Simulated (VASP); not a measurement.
# KScSe2 (CuAu-ordered zincblende type (invented)) (P-4m2) in VASP: single point with PBE

Aim: the single point of KScSe2 (CuAu-ordered zincblende type (invented)) with PBE.

Everything below comes from runs of VASP 6.6.1. Logs are shortened: lines on timing, memory, paths and dates and some standing lists are left out, and cuts for length are marked.

**1. The cell of the first run**

It takes space group P-4m2 (No. 115, tetragonal). The conventional cell has a = 4.313 Å, b = 4.313 Å, c = 7.647 Å, α = 90.00°, β = 90.00°, γ = 90.00°. K (site symmetry -4m2) has 4 Se at 3.21 Å and 4 K at 4.31 Å within 4.4 Å. Within 3.4 Å of Sc (site symmetry -4m2) lie 4 Se at 2.59 Å. Se (site symmetry 2mm) has 2 Sc at 2.59 Å and 2 K at 3.21 Å within 3.4 Å.

**2. Single point, PBE**

INCAR

```
SYSTEM = KScSe2
ALGO     = Normal         ! electronic algorithm
EDIFF    = 1E-6           ! SCF threshold, eV
ENCUT    = 520            ! plane-wave cutoff, eV
GGA      = PE             ! functional
ISIF     = 2              ! what is computed and relaxed
ISMEAR   = 0              ! smearing method
LASPH    = .TRUE.         ! aspherical terms in the spheres
LCHARG   = .FALSE.        ! write CHGCAR
LREAL    = .FALSE.        ! projectors in reciprocal space
LWAVE    = .FALSE.        ! write WAVECAR
NBANDS   = 24             ! bands
NELM     = 60             ! most SCF steps
PREC     = Accurate       ! precision mode
SIGMA    = 0.01           ! smearing width, eV
```

KPOINTS

```
k-points
0
G
  6 6 4
  0 0 0
```

POSCAR

```
KScSe2
1.0
    4.3127505820      0.0000000000      0.0000000000
    0.0000000000      4.3127505820      0.0000000000
    0.0000000000      0.0000000000      7.6466442660
K Sc Se
1 1 2
Direct
    0.0000000000      0.0000000000      0.0000000000
    0.5000000000      0.5000000000      0.5000000000
    0.0000000000      0.5000000000      0.3117783122
    0.5000000000      0.0000000000      0.6882216878
```

Potentials or basis: VASP PAW PBE potentials, release 64 (K_sv, Sc_sv, Se).

Started as:

```console
$ cat potpaw_PBE.64/K_sv/POTCAR potpaw_PBE.64/Sc_sv/POTCAR potpaw_PBE.64/Se/POTCAR > POTCAR
$ mpirun -np 1 vasp_std > vasp.out
```

OUTCAR:

```text
SYSTEM = KScSe2
   EDIFF = 1E-6
   ENCUT = 520
   GGA = PE
   ISIF = 2
   ISMEAR = 0
   LASPH = .TRUE.
   LREAL = .FALSE.
   NELM = 60
   PREC = Accurate

 ion  position               nearest neighbor table
   1  0.000  0.000  0.000-   3 3.21   4 3.21   3 3.21   4 3.21
   2  0.500  0.500  0.500-   3 2.59   4 2.59   4 2.59   3 2.59
   3  0.000  0.500  0.312-   2 2.59   2 2.59   1 3.21   1 3.21
   4  0.500  0.000  0.688-   2 2.59   2 2.59   1 3.21   1 3.21

  LATTYP: Found a simple tetragonal cell.
 ALAT       =     4.3127505820
 C/A-ratio  =     1.7730318785

  Lattice vectors:

 A1 = (   4.3127505820,   0.0000000000,   0.0000000000)
 A2 = (   0.0000000000,   4.3127505820,   0.0000000000)
 A3 = (   0.0000000000,   0.0000000000,   7.6466442660)

Analysis of symmetry for initial positions (statically):
=====================================================================
 Subroutine PRICEL returns:
 Original cell was already a primitive cell.

 Routine SETGRP: Setting up the symmetry group for a
 simple tetragonal supercell.

 Subroutine GETGRP returns: Found  8 space group operations
 (whereof  8 operations were pure point group operations)
 out of a pool of 16 trial point group operations.

The static configuration has the point symmetry D_2d.

Analysis of symmetry for dynamics (positions and initial velocities):
=====================================================================
 Subroutine PRICEL returns:
 Original cell was already a primitive cell.

 Routine SETGRP: Setting up the symmetry group for a
 simple tetragonal supercell.

 Subroutine GETGRP returns: Found  8 space group operations
 (whereof  8 operations were pure point group operations)
 out of a pool of 16 trial point group operations.

The dynamic configuration has the point symmetry D_2d.

 Subroutine INISYM returns: Found  8 space group operations
 (whereof  8 operations are pure point group operations),
 and found     1 'primitive' translations

----------------------------------------------------------------------------------------

                                     Primitive cell

  volume of cell :     142.2262

  direct lattice vectors                    reciprocal lattice vectors
     4.312750582  0.000000000  0.000000000     0.231870585  0.000000000  0.000000000
     0.000000000  4.312750582  0.000000000     0.000000000  0.231870585  0.000000000
     0.000000000  0.000000000  7.646644266     0.000000000  0.000000000  0.130776320

  length of vectors
     4.312750582  4.312750582  7.646644266     0.231870585  0.231870585  0.130776320

  position of ions in fractional coordinates (direct lattice)
     0.000000000  0.000000000  0.000000000
     0.500000000  0.500000000  0.500000000
     0.000000000  0.500000000  0.311778312
     0.500000000  0.000000000  0.688221688

  ion indices of the primitive-cell ions
   primitive index   ion index
                 1           1
                 2           2
                 3           3
                 4           4

----------------------------------------------------------------------------------------

 KPOINTS: k-points

Automatic generation of k-mesh.
 Grid dimensions read from file:
 generate k-points for:    6    6    4

 Generating k-lattice:

  Cartesian coordinates                     Fractional coordinates (reciprocal lattice)
     0.038645097  0.000000000  0.000000000     0.166666667  0.000000000  0.000000000
     0.000000000  0.038645097  0.000000000     0.000000000  0.166666667  0.000000000
     0.000000000  0.000000000  0.032694080     0.000000000  0.000000000  0.250000000

  Length of vectors
     0.038645097  0.038645097  0.032694080

  Shift w.r.t. Gamma in fractional coordinates (k-lattice)
     0.000000000  0.000000000  0.000000000

 Subroutine IBZKPT returns following result:
 ===========================================

 Found     30 irreducible k-points:

 Following reciprocal coordinates:
            Coordinates               Weight
  0.000000  0.000000  0.000000      1.000000
  0.166667  0.000000  0.000000      4.000000
  0.333333  0.000000  0.000000      4.000000
  0.500000  0.000000  0.000000      2.000000
  0.166667  0.166667  0.000000      4.000000
  0.333333  0.166667  0.000000      8.000000
[... 16 lines left out ...]
  0.333333  0.000000  0.500000      4.000000
  0.500000  0.000000  0.500000      2.000000
 [... further k-points ...]
   k-points           NKPTS =     30   k-points in BZ     NKDIM =     30   number of bands    NBANDS=     24
   number of dos      NEDOS =    301   number of ions     NIONS =      4
   total plane-waves  NPLWV =  61440
   dimension x,y,z NGX =    32 NGY =   32 NGZ =   60
   dimension x,y,z NGXF=    64 NGYF=   64 NGZF=  120
   ions per type =               1   1   2
   NGX,Y,Z   is equivalent  to a cutoff of  12.34, 12.34, 13.04 a.u.
   NGXF,Y,Z  is equivalent  to a cutoff of  24.67, 24.67, 26.09 a.u.
 SYSTEM =  KScSe2
   PREC   = accura    normal or accurate (medium, high low for compatibility)
   ISTART =      0    job   : 0-new  1-cont  2-samecut
   ICHARG =      2    charge: 1-file 2-atom 10-const
   ISPIN  =      1    spin polarized calculation?
   LNONCOLLINEAR =      F non collinear calculations
   LSORBIT =      F    spin-orbit coupling
   LASPH  =      T    aspherical Exc in radial PAW
   ENCUT  =  520.0 eV  38.22 Ry    6.18 a.u.   8.02  8.02 14.22*2*pi/ulx,y,z
   NELM   =     60;   NELMIN=  2; NELMDL= -5     # of ELM steps
   EDIFF  = 0.1E-05   stopping-criterion for ELM
   LREAL  =      F    real-space projection
   EDIFFG = 0.1E-04   stopping-criterion for IOM
   NSW    =      0    number of steps for IOM
   IBRION =     -1    ionic relax: 0-MD 1-quasi-New 2-CG
   NFREE  =      0    steps in history (QN), initial steepest desc. (CG)
   ISIF   =      2    stress and relaxation
   ISYM   =      2    0-nonsym 1-usesym 2-fastsym
   POTIM  = 0.5000    time-step for ionic-motion
   TEBEG  =    0.0;   TEEND  =   0.0 temperature during run
   PSTRESS=    0.0 pullay stress
   NELECT =      32.0000    total number of electrons
   NUPDOWN=      -1.0000    fix difference up-down
   EMIN   =  10.00;   EMAX   =-10.00  energy-range for DOS
   EFERMI =   0.00;   METHOD = LEGACY
   ISMEAR =     0;   SIGMA  =   0.01  broadening in eV -4-tet -1-fermi 0-gaus
   EFERMI_NEDOS =   21; number of points for ismear=-14 and -15
   IALGO  =     38    algorithm
   IMIX   =      4    mixing-type and parameters
     AMIX     =   0.40;   BMIX     =  1.00
     AMIX_MAG =   1.60;   BMIX_MAG =  1.00
  volume/ion in A,a.u.               =      35.56       239.95
  Fermi-wavevector in a.u.,A,eV,Ry     =   0.995707  1.881614 13.489262  0.991433
  Thomas-Fermi vector in A             =   2.127746
   LORBIT       =      0    0 simple, 1 ext, 2 COOP (PROOUT), +10 PAW based schemes
   GGA     = PE    functional components
   LHFCALC =     F    Hartree Fock is set to
   AEXX    =    0.0000 exact exchange contribution
   IVDW    =     0    specifies the selected vdW correction
   LEPSILON=     F    determine dielectric tensor
   LRPA    =     F    only Hartree local field effects (RPA)
 non-spin polarized calculation
 Gauss-broadening in eV      SIGMA  =   0.01
  energy-cutoff  :      520.00
  volume of cell :      142.23
 maximum number of plane-waves:      3876
   NGX = 17   NGY = 17   NGZ = 29

 number of electron      32.0000005 magnetization

 Free energy of the ion-electron system (eV)
  ---------------------------------------------------
  ext. energy  EPLUGINS =         0.00000000
  ---------------------------------------------------
  free energy    TOTEN  =       -19.93584474 eV

  energy without entropy =      -19.93584474  energy(sigma->0) =      -19.93584474

 E-fermi :   0.0345     XC(G=0):  -7.4618

 val. band max:       -0.0894143835   @ k =   0.0000   0.0000   0.0000
 cond. band min:       2.1908062762   @ k =   0.5000   0.5000   0.5000
 fundamental gap:      2.2802206597
 Fermi energy:         0.0345099483

 k-point     1 :       0.0000    0.0000    0.0000
  band No.  band energies     occupation
      1     -49.0145      2.00000
      2     -29.4629      2.00000
      3     -27.7039      2.00000
      4     -27.5988      2.00000
      5     -27.5988      2.00000
      6     -12.9946      2.00000
[... 16 lines left out ...]
     23       5.2559      0.00000
     24       5.6530      0.00000

 k-point     2 :       0.1667    0.0000    0.0000
  band No.  band energies     occupation
      1     -49.0143      2.00000
      2     -29.4618      2.00000
      3     -27.7032      2.00000
      4     -27.6037      2.00000
      5     -27.5986      2.00000
      6     -13.0189      2.00000
[... 16 lines left out ...]
     23       5.6677      0.00000
     24       6.0159      0.00000

 k-point     3 :       0.3333    0.0000    0.0000
  band No.  band energies     occupation
      1     -49.0140      2.00000
      2     -29.4595      2.00000
      3     -27.7017      2.00000
      4     -27.6135      2.00000
      5     -27.5982      2.00000
      6     -13.0760      2.00000
[... 16 lines left out ...]
     23       6.0654      0.00000
     24       6.3114      0.00000

 k-point     4 :       0.5000    0.0000    0.0000
  band No.  band energies     occupation
      1     -49.0139      2.00000
      2     -29.4584      2.00000
      3     -27.7009      2.00000
      4     -27.6184      2.00000
      5     -27.5979      2.00000
      6     -13.1040      2.00000
[... 16 lines left out ...]
     23       5.6323      0.00000
     24       6.1544      0.00000

 k-point     5 :       0.1667    0.1667    0.0000
  band No.  band energies     occupation
      1     -49.0142      2.00000
      2     -29.4607      2.00000
      3     -27.7025      2.00000
      4     -27.6035      2.00000
      5     -27.6034      2.00000
      6     -13.0187      2.00000
[... 451 lines left out ...]
 k-point    22 :       0.1667    0.0000    0.5000
  band No.  band energies     occupation
      1     -49.0143      2.00000
      2     -29.4618      2.00000
      3     -27.7032      2.00000
      4     -27.6037      2.00000
      5     -27.5986      2.00000
      6     -13.0224      2.00000
[... 16 lines left out ...]
     23       4.8732      0.00000
     24       6.2361      0.00000

 k-point    23 :       0.3333    0.0000    0.5000
  band No.  band energies     occupation
      1     -49.0140      2.00000
      2     -29.4595      2.00000
      3     -27.7017      2.00000
      4     -27.6135      2.00000
      5     -27.5982      2.00000
      6     -13.0757      2.00000
[... 16 lines left out ...]
     23       5.6403      0.00000
     24       5.8520      0.00000

 k-point    24 :       0.5000    0.0000    0.5000
  band No.  band energies     occupation
      1     -49.0139      2.00000
      2     -29.4584      2.00000
      3     -27.7009      2.00000
      4     -27.6184      2.00000
      5     -27.5979      2.00000
      6     -13.1031      2.00000
[... 16 lines left out ...]
     23       5.0597      0.00000
     24       6.3752      0.00000

 [... further k-points ...]

------------------------ aborting loop because EDIFF is reached ----------------------------------------

  FORCE on cell =-STRESS in cart. coord.  units (eV):
  Direction    XX          YY          ZZ          XY          YZ          ZX
  --------------------------------------------------------------------------------------
  -------------------------------------------------------------------------------------
  Total        0.0535721      0.0535721      0.0517187      0.0000000      0.0000000      0.0000000
  in kB        0.6034895      0.6034895      0.5826112      0.0000000      0.0000000      0.0000000
  external PRESSURE =       0.5965301 kB  Pullay stress =       0.0000000 kB

 VOLUME and BASIS-vectors are now :
 -----------------------------------------------------------------------------
  energy-cutoff  :      520.00
  volume of cell :      142.23
      direct lattice vectors                 reciprocal lattice vectors
     4.312750582  0.000000000  0.000000000     0.231870585  0.000000000  0.000000000
     0.000000000  4.312750582  0.000000000     0.000000000  0.231870585  0.000000000
     0.000000000  0.000000000  7.646644266     0.000000000  0.000000000  0.130776320

 POSITION                                       TOTAL-FORCE (eV/Angst)
 -----------------------------------------------------------------------------------
      0.00000      0.00000      0.00000         0.000000      0.000000     -0.000000
      2.15638      2.15638      3.82332         0.000000     -0.000000     -0.000000
      0.00000      2.15638      2.38406         0.000000      0.000000     -0.015510
      2.15638      0.00000      5.26259         0.000000      0.000000      0.015510
 -----------------------------------------------------------------------------------
    total drift:                                0.000000      0.000000     -0.000000

  FREE ENERGIE OF THE ION-ELECTRON SYSTEM (eV)
  ---------------------------------------------------
  free  energy   TOTEN  =       -19.9358447364 eV

  energy  without entropy=      -19.9358447364  energy(sigma->0) =      -19.93584474
```

Run time: 86 s. Hardware: 1 thread of Intel Xeon Platinum 8259CL at 2.50GHz (Skylake/Cascade Lake), shared host; peak memory 0.3 GiB.

What came out:

```yaml
Free_energy: -19.9358 eV
Pressure: 0.1 GPa
Largest_force: 0.016 eV/Å
Band_gap_on_the_k_mesh: 2.28 eV (least direct gap 2.51 eV)
```

Forces in eV/Å, atoms in the order of the input:
```
K    0.000  0.000  0.000
Sc   0.000  0.000  0.000
Se   0.000  0.000 -0.016
Se   0.000  0.000  0.016
```

Levels at points of the mesh, in eV from the valence-band top:
| k point | band 14 | band 15 | band 16 | band 17 | band 18 | band 19 |
| --- | --- | --- | --- | --- | --- | --- |
| (0.00, 0.00, 0.00) | -1.17 | 0.00 | 0.00 | 2.72 | 2.84 | 2.89 |
| (0.50, 0.00, 0.00) | -1.14 | -0.76 | -0.06 | 2.72 | 3.30 | 3.35 |
| (0.50, 0.50, 0.00) | -0.72 | -0.72 | -0.23 | 2.28 | 2.28 | 2.90 |
| (0.00, 0.00, 0.50) | -1.25 | -0.01 | -0.01 | 2.64 | 2.90 | 3.13 |
| (0.50, 0.00, 0.50) | -1.14 | -0.49 | -0.07 | 2.73 | 3.34 | 3.34 |
| (0.50, 0.50, 0.50) | -0.72 | -0.72 | -0.51 | 2.28 | 2.28 | 2.93 |
